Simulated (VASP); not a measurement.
```
CELL_PARAMETERS angstrom
      1.66640    -4.86896     0.00000
      1.66640     4.86896     0.00000
      0.00000     0.00000     3.77146
ATOMIC_POSITIONS crystal
  P  0.11215 0.88785 0.94414
  P  0.38785 0.61215 0.44414
  P  0.61215 0.38785 0.55586
  P  0.88785 0.11215 0.05586
```

Level of theory: LDA (Ceperley-Alder, Perdew-Zunger), VASP's LDA PAW potentials (set 64) (plane waves; VASP). Settings: 500 eV cut-off, 10×10×8 Γ-centred mesh, first-order Methfessel-Paxton smearing of 0.10 eV, potentials P.

Energy and stress use the plane-wave basis of the starting cell.

Problem. The ions, cell shape and volume at an external pressure of 10.0 GPa are relaxed. Which structure does the run end with?

Solution. 
```
CELL_PARAMETERS angstrom
      1.68119    -4.73772     0.00000
      1.68119     4.73772     0.00000
      0.00000     0.00000     3.57860
ATOMIC_POSITIONS crystal
  P  0.11505 0.88495 0.95229
  P  0.38495 0.61505 0.45229
  P  0.61505 0.38495 0.54771
  P  0.88495 0.11505 0.04771
```
Space group Cmce (64), at a tolerance of 0.03 Å.

Problem. How do energy and volume change from the first to the last step?

Solution. The energy (σ→0) changes by +48.1 meV/atom and the volume by -6.9 %, in 20 ionic steps.

The compound is P in the black structure. This run relaxes it under an external pressure of 10 GPa. Symmetry was kept, so distortions that lower it aren't found.
